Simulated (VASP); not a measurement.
```
Mg2Sn
1.0
    0.00000     3.44760     3.44760
    3.44760     0.00000     3.44760
    3.44760     3.44760     0.00000
Mg Sn
2 1
Cartesian
  1.72380   1.72380   1.72380
  5.17140   5.17140   5.17140
  0.00000   0.00000   0.00000
```

Method: PBE GGA, VASP's PBE PAW potentials (set 64) (plane waves; VASP). Settings: 400 eV cut-off, 5×5×5 Γ-centred mesh, first-order Methfessel-Paxton smearing of 0.50 eV, potentials Mg Sn_d.

Task: Give the stress tensor in GPa (positive for a compressed cell).

Result: 
```
-1.42   0.00   0.00
 0.00  -1.42   0.00
 0.00   0.00  -1.42
```
The pressure is its mean diagonal, -1.42 GPa.

The compound is Mg2Sn in the antifluorite structure. The cell was not relaxed at this level. The k-mesh is coarse (spacing up to 0.32 per Å, 2π included), so the numbers may not be converged in it. The run is one of a series of settings (ISMEAR = 1, SIGMA = 0.5 against the base run), some of them coarse on purpose.
